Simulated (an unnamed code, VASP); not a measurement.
# H12C25 (graphene/graphane periodic stack) in two plane-wave programs, part 2 of 2

Wanted: the spread between two codes on one cell, functional and k mesh. Of the first pair: The structure shown is the start of the unnamed-code relaxation below; VASP solves that cell, so the two are compared at the walk's first step.

VASP 6.6.1 and the unnamed code.

So far: Set-up; the unnamed code: relaxation, PBEsol.

## 3. VASP: single point, PBEsol, start cell, pair 1

Level of this step: PBEsol; plane waves and PAW (C, H) (VASP).

The same cell, functional, mesh and smearing now go to VASP, with its own data sets.

Lines of VASP's logs that name or quote its potential files are left out.

Input file INCAR:

```
SYSTEM = H12C25
PREC = Accurate
ENCUT = 520
EDIFF = 1E-06
NELM = 120
ISMEAR = -1
SIGMA = 0.05
LREAL = Auto
ALGO = Normal
GGA = PS
NBANDS = 168
LORBIT = 11
LWAVE = .FALSE.
LCHARG = .FALSE.
ISIF = 2
LASPH = .TRUE.
GGA_COMPAT = .FALSE.
KPAR = 8
```

Input file POSCAR:

```
H12C25
1.0
    8.8342000000      0.0000000000      0.0000000000
   -4.4171000000      7.6506400000      0.0000000000
    0.0000000000      0.0000000000      8.3400000000
C H
50 24
Direct
    0.2551525533      0.8951277279      0.9999640288
    0.2056626491      0.7175216714      0.9991726619
    0.3337031700      0.6672252256      0.0006354916
    0.2838537510      0.4863645394      0.0009952038
    0.5631646724      0.9758007173      0.9980215827
    0.5131270087      0.7944956239      0.9983693046
    0.1784828087      0.1279239384      0.0013669065
    0.1296064272      0.9493715558      0.0008153477
    0.4085281145      0.4352446331      0.9994364508
    0.3594616956      0.2572856650      0.9985971223
    0.6428577508      0.7433234344      0.9990647482
    0.5880640273      0.5641880941      0.0005035971
    0.8700397643      0.0486756663      0.0004436451
    0.8217740825      0.8709598151      0.0006354916
    0.4867260953      0.2038522267      0.0002038369
    0.4349531833      0.0241025587      0.9998081535
    0.7172082764      0.5140615687      0.9996522782
    0.6676741821      0.3335145818      0.9989328537
    0.9480746289      0.8200359708      0.9985131894
    0.8976861240      0.6412666130      0.0004436451
    0.7971355988      0.2827998703      0.0000000000
    0.7412994958      0.1022136710      0.9997482014
    0.0251039386      0.5906303264      0.9985371703
    0.9764220103      0.4116518357      0.0008273381
    0.1034479186      0.3596431148      0.9996642686
    0.0506894769      0.1791222695      0.0002637890
    0.0995695977      0.9195439859      0.5288968825
    0.1005853764      0.7549956605      0.4688968825
    0.2693675500      0.2554949651      0.5262949640
    0.2672961232      0.0874436648      0.4724100719
    0.0989109260      0.4196642372      0.5247362110
    0.0999596913      0.2536650529      0.4713549161
    0.2656887277      0.7521331549      0.5262350120
    0.2659340498      0.5868136522      0.4713549161
    0.4333619635      0.0877965765      0.5276139089
    0.4334042606      0.9209164201      0.4706474820
    0.4343389929      0.5879508120      0.5270383693
    0.4328762293      0.4187623519      0.4705755396
    0.6011724206      0.9189688706      0.5280695444
    0.6006405669      0.7547211737      0.4698561151
    0.7686592548      0.2532859996      0.5263069544
    0.7672182015      0.0886461786      0.4717146283
    0.6015921239      0.4225136721      0.5258393285
    0.5994701651      0.2543839470      0.4714148681
    0.7697747177      0.7545773948      0.5283333333
    0.7664028137      0.5864607405      0.4679736211
    0.9329560141      0.0849471417      0.5261750600
    0.9320420237      0.9198446143      0.4703836930
    0.9339293911      0.5881730156      0.5275059952
    0.9344930033      0.4205922642      0.4717745803
    0.1030061448      0.9211647653      0.6601798561
    0.0994699513      0.7538062175      0.3366786571
    0.2677846430      0.2545930798      0.6587290168
    0.2670152606      0.0884893290      0.3401918465
    0.1001569334      0.4207752554      0.6588489209
    0.0979432612      0.2530507252      0.3391247002
    0.2672498420      0.7541460584      0.6585851319
    0.2648868522      0.5841079962      0.3372062350
    0.4358211417      0.0883455502      0.6593645084
    0.4344931668      0.9210340573      0.3388848921
    0.4332930192      0.5873756967      0.6590287770
    0.4337238625      0.4210236006      0.3369424460
    0.6017214281      0.9213346857      0.6590527578
    0.6003949113      0.7544336160      0.3398800959
    0.7692974456      0.2566451957      0.6619064748
    0.7684878447      0.0877442933      0.3366666667
    0.6020220188      0.4218339904      0.6578657074
    0.6008514132      0.2550636287      0.3372901679
    0.7669771063      0.7536232263      0.6585131894
    0.7682012295      0.5861862537      0.3366906475
    0.9338338186      0.0852085577      0.6600959233
    0.9353474856      0.9201844552      0.3382853717
    0.9355822769      0.5875848295      0.6603237410
    0.9345616081      0.4200955737      0.3385371703
```

Input file KPOINTS:

```
Automatic mesh
0
Gamma
3 3 2
0 0 0
```

Potentials, in the order of the species: C and H (PBE family, release 64).

Command:

```console
> mpirun -np 8 vasp_std
```

Numbers of over 12 decimals in the logs are rounded to 6 here.

Output:

```text
[banner, memory and clock lines left out]
running    8 mpi-ranks, on    1 nodes
[...]
|                                                                             |
|           W    W    AA    RRRRR   N    N  II  N    N   GGGG   !!!           |
|           W    W   A  A   R    R  NN   N  II  NN   N  G    G  !!!           |
|           W    W  A    A  R    R  N N  N  II  N N  N  G       !!!           |
|           W WW W  AAAAAA  RRRRR   N  N N  II  N  N N  G  GGG   !            |
|           WW  WW  A    A  R   R   N   NN  II  N   NN  G    G                |
|           W    W  A    A  R    R  N    N  II  N    N   GGGG   !!!           |
|                                                                             |
|     For optimal performance we recommend to set                             |
|       NCORE = 2 up to number-of-cores-per-socket                            |
|     NCORE specifies how many cores store one orbital (NPAR=cpu/NCORE).      |
|     This setting can greatly improve the performance of VASP for DFT.       |
[...]
|                                                                             |
|     You enforced a specific xc type in the INCAR file but a different       |
|     [... a line on the potential file left out ...]
|     I HOPE YOU KNOW WHAT YOU ARE DOING!                                     |
|                                                                             |

 LDA part: xc-table for (Slater+PW92), standard interpolation
 POSCAR, INCAR and KPOINTS ok, starting setup
[...]
entering main loop
       N       E                     dE             d eps       ncg     rms          rms(c)
DAV:   1     0.841987397017E+03    0.84199E+03   -0.10892E+05  3360   0.123E+03
DAV:   2    -0.510210998489E+03   -0.13522E+04   -0.12778E+04  4144   0.268E+02
DAV:   3    -0.602851920175E+03   -0.92641E+02   -0.91737E+02  4208   0.674E+01
DAV:   4    -0.604688364814E+03   -0.18364E+01   -0.18294E+01  4312   0.102E+01
[...]
DAV:  15    -0.566925182626E+03    0.11843E-05   -0.12918E-05  4088   0.775E-03    0.645E-03
DAV:  16    -0.566925184101E+03   -0.14750E-05   -0.24726E-06  3448   0.360E-03    0.332E-03
DAV:  17    -0.566925184046E+03    0.54988E-07   -0.69705E-07  2904   0.207E-03
   1 F= -.56692518E+03 E0= -.56690981E+03  d E =-.307392E-01
```

From OUTCAR (step 3):

```text
  FREE ENERGIE OF THE ION-ELECTRON SYSTEM (eV)
  ---------------------------------------------------
  free  energy   TOTEN  =      -566.9251840464 eV

  energy  without entropy=     -566.8944448424  energy(sigma->0) =     -566.90981444

[... 1 further part left out ...]
```

The run ends at a pressure of -0.17 GPa, with forces up to 2.1 eV/Å.

## 4. Side by side

Known differences besides the potentials themselves: the cutoff is 420 eV in the unnamed code and 520 eV in VASP (PREC = Accurate, projectors in real space); the unnamed code makes its cores anew for this functional, VASP keeps those of its PBE data sets. Total energies have different zeros and are not compared.

Forces on 10 of the 74 atoms, those with the largest forces and the largest differences (eV/Å; atoms numbered as in POSCAR):

```tsv
atom	unnamed code x, y, z	VASP x, y, z
C4	-1.462, 0.541, -0.121	-1.453, 0.545, -0.121
C27	0.077, 0.483, -1.389	0.071, 0.482, -1.394
C28	-0.039, -0.385, 1.195	-0.042, -0.379, 1.195
C39	-0.671, 0.697, -1.273	-0.675, 0.700, -1.276
C40	0.430, -0.307, 1.607	0.433, -0.305, 1.610
C45	-0.920, -0.457, -1.880	-0.921, -0.456, -1.876
C46	0.335, 0.448, 1.534	0.341, 0.453, 1.529
H57	-0.072, -0.054, 0.245	-0.072, -0.053, 0.286
H59	-0.053, -0.028, 0.406	-0.052, -0.027, 0.447
H60	-0.002, 0.020, -0.377	-0.002, 0.020, -0.418
```

The forces differ by 13 meV/Å r.m.s., which is 2.8 % of the r.m.s. force of 0.478 eV/Å (both taken over all components).

## 5. The unnamed code: relaxation, PBEsol

This run makes the geometry at which the two programs are then compared. The cell compared in this pair holds 588.11 Å³, against 563.68 Å³ for the pair before.

The structure compared here is the end of the unnamed-code relaxation.

This is the run of step 2 again, met here at its other cell.

## 6. VASP: single point, PBEsol, relaxed cell, pair 2

The same cell, functional, mesh and smearing now go to VASP, with its own data sets.

INCAR: that of step 3 with these lines changed.

```diff
@@ -2,3 +2,3 @@
 PREC = Accurate
-ENCUT = 520
+ENCUT = 600
 EDIFF = 1E-06
```

Input file POSCAR:

```
H12C25
1.0
    8.8183420000     -0.0000040000      0.0029550000
   -4.4091740000      7.6369220000     -0.0020160000
    0.0027900000     -0.0005870000      8.7328190000
C H
50 24
Direct
    0.2564000000      0.8973900000      0.9994500000
    0.2051200000      0.7179000000      0.9993200000
    0.3333300000      0.6666200000      0.9990600000
    0.2820400000      0.4871300000      0.9989300000
    0.5640900000      0.9743100000      0.9991600000
    0.5128100000      0.7948200000      0.9989900000
    0.1794800000      0.1281600000      0.9992600000
    0.1282000000      0.9486700000      0.9994200000
    0.4102500000      0.4358500000      0.9988500000
    0.3589700000      0.2563600000      0.9990700000
    0.6410100000      0.7435400000      0.9988800000
    0.5897400000      0.5640600000      0.9988000000
    0.8717800000      0.0512300000      0.9991300000
    0.8205000000      0.8717500000      0.9990800000
    0.4871700000      0.2050900000      0.9991500000
    0.4358800000      0.0255900000      0.9993100000
    0.7179400000      0.5127800000      0.9989600000
    0.6666600000      0.3332900000      0.9990500000
    0.9487100000      0.8204600000      0.9992800000
    0.8974300000      0.6409800000      0.9991900000
    0.7948700000      0.2820100000      0.9991100000
    0.7435800000      0.1025200000      0.9991300000
    0.0256400000      0.5897000000      0.9992600000
    0.9743600000      0.4102100000      0.9991500000
    0.1025600000      0.3589300000      0.9990600000
    0.0512700000      0.1794400000      0.9991600000
    0.1006500000      0.9205800000      0.5248700000
    0.1006700000      0.7538900000      0.4730700000
    0.2673000000      0.2539000000      0.5250400000
    0.2673600000      0.0872600000      0.4731000000
    0.1006400000      0.4205800000      0.5250400000
    0.1006900000      0.2539200000      0.4732200000
    0.2673100000      0.7539300000      0.5249400000
    0.2673500000      0.5872300000      0.4732500000
    0.4339700000      0.0872400000      0.5249400000
    0.4340200000      0.9205700000      0.4731400000
    0.4339800000      0.5872500000      0.5251800000
    0.4340200000      0.4205800000      0.4733500000
    0.6006500000      0.9206000000      0.5250500000
    0.6006700000      0.7539000000      0.4733300000
    0.7673200000      0.2539100000      0.5250300000
    0.7673500000      0.0872400000      0.4732200000
    0.6006500000      0.4205700000      0.5251300000
    0.6006900000      0.2539200000      0.4732300000
    0.7673400000      0.7539200000      0.5250900000
    0.7673300000      0.5872400000      0.4732700000
    0.9339900000      0.0872500000      0.5250100000
    0.9340000000      0.9205800000      0.4731600000
    0.9340000000      0.5872500000      0.5249800000
    0.9340100000      0.4205600000      0.4732000000
    0.1006100000      0.9205800000      0.6525200000
    0.1007300000      0.7538200000      0.3454100000
    0.2671700000      0.2537800000      0.6527000000
    0.2674500000      0.0873300000      0.3454400000
    0.1005300000      0.4205700000      0.6527000000
    0.1007700000      0.2539100000      0.3455700000
    0.2671900000      0.7540000000      0.6525900000
    0.2675000000      0.5871600000      0.3456000000
    0.4338400000      0.0872100000      0.6525900000
    0.4341700000      0.9205700000      0.3454800000
    0.4338500000      0.5872700000      0.6528400000
    0.4341300000      0.4206300000      0.3457000000
    0.6005300000      0.9206800000      0.6527000000
    0.6007100000      0.7538200000      0.3456900000
    0.7672600000      0.2539400000      0.6526800000
    0.7674000000      0.0872100000      0.3455700000
    0.6006300000      0.4205700000      0.6527900000
    0.6008100000      0.2540000000      0.3455800000
    0.7673500000      0.7540200000      0.6527500000
    0.7673200000      0.5871800000      0.3456300000
    0.9339100000      0.0872400000      0.6526600000
    0.9339500000      0.9205000000      0.3455100000
    0.9340300000      0.5873400000      0.6526300000
    0.9340900000      0.4205100000      0.3455500000
```

KPOINTS is that of step 3.

Command:

```console
> mpirun -np 8 vasp_std
```

Output:

```text
[banner, memory and clock lines left out]
running    8 mpi-ranks, on    1 nodes
[...]
[... a notice as in an earlier step ...]

 [... a notice as in an earlier step ...]

 LDA part: xc-table for (Slater+PW92), standard interpolation
 POSCAR, INCAR and KPOINTS ok, starting setup
[...]
entering main loop
       N       E                     dE             d eps       ncg     rms          rms(c)
DAV:   1     0.961579824315E+03    0.96158E+03   -0.11735E+05  3360   0.137E+03
DAV:   2    -0.497249867085E+03   -0.14588E+04   -0.13728E+04  4152   0.281E+02
DAV:   3    -0.603677947333E+03   -0.10643E+03   -0.10538E+03  4160   0.722E+01
DAV:   4    -0.605879257818E+03   -0.22013E+01   -0.21927E+01  4328   0.111E+01
[...]
DAV:  15    -0.567463338667E+03    0.16276E-04   -0.58557E-05  4184   0.146E-02    0.440E-03
DAV:  16    -0.567463340355E+03   -0.16883E-05   -0.75214E-06  3872   0.560E-03    0.168E-03
DAV:  17    -0.567463340454E+03   -0.99686E-07   -0.14197E-07  2832   0.904E-04
   1 F= -.56746334E+03 E0= -.56744794E+03  d E =-.307997E-01
```

Parts of OUTCAR (step 6):

```text
  FREE ENERGIE OF THE ION-ELECTRON SYSTEM (eV)
  ---------------------------------------------------
  free  energy   TOTEN  =      -567.4633404544 eV

  energy  without entropy=     -567.4325407879  energy(sigma->0) =     -567.44794062

[... 1 part as in an earlier step ...]
```

The run ends at a pressure of 0.19 GPa, with forces up to 0.034 eV/Å.

## 7. Side by side

What differs besides the data sets and the points named for the pairs above, as far as they apply: the cutoff is 420 eV in the unnamed code and 600 eV in VASP (PREC = Accurate, projectors in real space). Total energies have different zeros and are not compared.

The two programs side by side:

```tsv
quantity	unnamed code	VASP	difference
pressure (GPa)	0.01	0.19	-0.18
```

The largest component of a force difference here is 36 meV/Å.

## 8. Summary of results

| Property | Result |
| --- | --- |
| r.m.s. force difference (single point, PBEsol, start cell, pair 1) | 2.8 % of the r.m.s. force |
| difference in pressure (single point, PBEsol, relaxed cell, pair 2) | -0.18 GPa |
| r.m.s. force difference (single point, PBEsol, relaxed cell, pair 2) | 11 meV/Å |

What this shows: The r.m.s. force difference is 11 meV/Å (single point, PBEsol, relaxed cell, pair 2), at about the 12 meV/Å picked in this series as the mark of a large difference. How closely two codes agree says nothing of how well the functional describes the real material.

[Lines on the potential files, build, host, timing and source positions are cut from VASP's logs without a mark.]

[Logs are printed without paths, hosts, clocks, repeated set-up lines and the standing remarks that a program may print on its own settings, such as how far it seeks lower states.]

[Hosts, paths, dates, database ids (printed as entryN), source tags and the programs' standing remarks are cut or masked in the printed files.]

[VASP runs that did not converge can be left out without a line of their own.]
